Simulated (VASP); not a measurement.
All values below come from PBE GGA, VASP's PBE PAW potentials (set 64) (plane waves; VASP 6.6.1).

The input files of a VASP run:

File KPOINTS:
```
kpoints
0
G
  9 9 9
```

**INCAR**
```
# general
SYSTEM =ErN
PREC   =Accurate
ENCUT  =375
LREAL  =.FALSE.
LASPH  =.TRUE.

# electronic loop
EDIFF  =1E-6
NELM   =100
ALGO   =Normal
LMAXMIX=6

# smearing
ISMEAR =0
SIGMA  =0.05

# functional
GGA    =PE

# ions
ISIF   =2

# output
LWAVE  =.FALSE.
LCHARG =.FALSE.
```

**POSCAR**
```
ErN
1
    0.0000000000     2.4088000000     2.4088000000
    2.4088000000     0.0000000000     2.4088000000
    2.4088000000     2.4088000000     0.0000000000
Er N
1 1
Direct
  0.0000000000   0.0000000000   0.0000000000
  0.5000000000   0.5000000000   0.5000000000
```

POTCAR, in this order: Er_3 N (PBE.64 set). Program: vasp_std.

Output of the run:

**OUTCAR**
```
 ion  position               nearest neighbor table
   1  0.000  0.000  0.000-   2 2.41   2 2.41   2 2.41   2 2.41   2 2.41   2 2.41
   2  0.500  0.500  0.500-   1 2.41   1 2.41   1 2.41   1 2.41   1 2.41   1 2.41
  LATTYP: Found a face centered cubic cell.
 ALAT       =     4.8176000000
 Subroutine PRICEL returns:
 Original cell was already a primitive cell.
 Subroutine GETGRP returns: Found 48 space group operations
The static configuration has the point symmetry O_h .
The dynamic configuration has the point symmetry O_h .
 Subroutine INISYM returns: Found 48 space group operations
 Subroutine IBZKPT returns following result:
 Found     35 irreducible k-points:

 Following reciprocal coordinates:
            Coordinates               Weight
  0.000000  0.000000  0.000000      1.000000
  0.111111  0.000000  0.000000      8.000000
  0.222222  0.000000  0.000000      8.000000
  0.333333  0.000000  0.000000      8.000000
  0.444444  0.000000  0.000000      8.000000
  0.111111  0.111111  0.000000      6.000000
  0.222222  0.111111  0.000000     24.000000
  0.333333  0.111111  0.000000     24.000000
  0.444444  0.111111  0.000000     24.000000
...
```

**OSZICAR**
```
       N       E                     dE             d eps       ncg     rms          rms(c)
DAV:   1     0.341762595189E+02    0.34176E+02   -0.59672E+03  1208   0.109E+03
DAV:   2    -0.160808212286E+02   -0.50257E+02   -0.46584E+02  1330   0.362E+02
DAV:   3    -0.185806912449E+02   -0.24999E+01   -0.24828E+01  1245   0.713E+01
DAV:   4    -0.186077649894E+02   -0.27074E-01   -0.26994E-01  1228   0.415E+00
DAV:   5    -0.186080335578E+02   -0.26857E-03   -0.26839E-03  1205   0.368E-01    0.284E+01
DAV:   6    -0.165048146466E+02    0.21032E+01   -0.16259E+01  1313   0.341E+01    0.250E+01
DAV:   7    -0.163941276323E+02    0.11069E+00   -0.85477E-01  1338   0.840E+00    0.162E+01
DAV:   8    -0.163970881451E+02   -0.29605E-02   -0.50321E-02  1239   0.383E+00    0.293E+00
DAV:   9    -0.163960489282E+02    0.10392E-02   -0.29737E-03  1251   0.662E-01    0.661E-01
DAV:  10    -0.163962340102E+02   -0.18508E-03   -0.41017E-04  1196   0.225E-01    0.125E-01
DAV:  11    -0.163962281193E+02    0.58910E-05   -0.25850E-05  1291   0.556E-02    0.147E-02
DAV:  12    -0.163962286469E+02   -0.52761E-06   -0.21110E-06   837   0.195E-02
   1 F= -.16396229E+02 E0= -.16396210E+02  d E =-.371415E-04
```

File OUTCAR:
```
------------------------ aborting loop because EDIFF is reached ----------------------------------------
  FORCE on cell =-STRESS in cart. coord.  units (eV):
  Direction    XX          YY          ZZ          XY          YZ          ZX
  --------------------------------------------------------------------------------------
  Total       -0.2462584     -0.2462584     -0.2462584      0.0000000      0.0000000     -0.0000000
  in kB      -14.1146283    -14.1146283    -14.1146283      0.0000000      0.0000000     -0.0000000
  external PRESSURE =     -14.1146283 kB  Pullay stress =       0.0000000 kB
  volume of cell :       27.95
      direct lattice vectors                 reciprocal lattice vectors
     0.000000000  2.408800000  2.408800000    -0.207572235  0.207572235  0.207572235
     2.408800000  0.000000000  2.408800000     0.207572235 -0.207572235  0.207572235
     2.408800000  2.408800000  0.000000000     0.207572235  0.207572235 -0.207572235
  FREE ENERGIE OF THE ION-ELECTRON SYSTEM (eV)
  ---------------------------------------------------
  free  energy   TOTEN  =       -16.3962286469 eV

  energy  without entropy=      -16.3961915054  energy(sigma->0) =      -16.39621008
```
(Selected blocks of OUTCAR.)

The 4f electrons are frozen in the core of the lanthanide potential, so 4f levels, which can set the real gap, and their magnetism are missing. At this cut-off the stress carries a Pulay error, which pulls relaxed volumes low.

The structure comes from a computed database's ErN entry (Fm-3m); how it stands against other phases isn't given here. The cell was not relaxed at this level. The run is one of a series of settings (ENCUT = 375 against the base run), some of them coarse on purpose.
